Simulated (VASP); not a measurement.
Method: r2SCAN meta-GGA, VASP's PBE PAW potentials (set 64) (plane waves; VASP).

The input files of a VASP run:

### POSCAR
```
Pd
1.0
  2.7438920054   0.0000000026   0.0000000000
 -1.3719464982   2.3762805265   0.0000000000
  0.0000000000   0.0000000000   4.6050560935
Pd
2
direct
  0.3333330000   0.6666670000   0.2500000000
  0.6666670000   0.3333330000   0.7500000000
```

### KPOINTS
```
Automatic mesh
0
Gamma
14 14 7
0 0 0
```

INCAR:
```
! general
SYSTEM =Pd
PREC   =Accurate
ENCUT  =400
LREAL  =.False.
LASPH  =.True.

! electronic loop
EDIFF  =1E-6
NELM   =100
ALGO   =Normal
LMAXMIX=4
LMIXTAU=.True.

! smearing
ISMEAR =1
SIGMA  =0.1

! functional
METAGGA=R2SCAN

! ions
IBRION =2
NSW    =60
ISIF   =3
EDIFFG =-0.01

! output
LWAVE  =.False.
LCHARG =.False.
```

POTCAR, in this order: Pd (PBE.64 set). Program: vasp_std.

Task: Predict the energy per atom (σ→0) and band gap (on the k-mesh).

Result: 
The energy per atom (σ→0) is -22.908 eV/atom. The band gap (on the k-mesh) is none (metal, semimetal or under 0.01 eV).

OSZICAR:
```
...
DAV:   4    -0.458161402024E+02    0.23480E-04   -0.49807E-05  2898   0.721E-02    0.189E-02
DAV:   5    -0.458161727898E+02   -0.32587E-04   -0.31999E-05  2748   0.611E-02    0.388E-03
DAV:   6    -0.458161629755E+02    0.98143E-05   -0.21957E-06  2528   0.161E-02    0.168E-03
DAV:   7    -0.458161677954E+02   -0.48200E-05   -0.28366E-07  1386   0.551E-03    0.158E-03
DAV:   8    -0.458161658588E+02    0.19366E-05   -0.83208E-08  1380   0.295E-03    0.487E-04
DAV:   9    -0.458161682312E+02   -0.23724E-05   -0.38724E-08  1368   0.236E-03    0.973E-05
DAV:  10    -0.458161678668E+02    0.36439E-06   -0.22036E-09  1374   0.384E-04
   5 F= -.45816168E+02 E0= -.45815701E+02  d E =-.170333E-04
```

The structure was generated: Pd was put into the hcp type (P6_3/mmc), which need not be its known phase. This run relaxes it. Symmetry was kept, so distortions that lower it aren't found. The start is the result of an earlier pass.
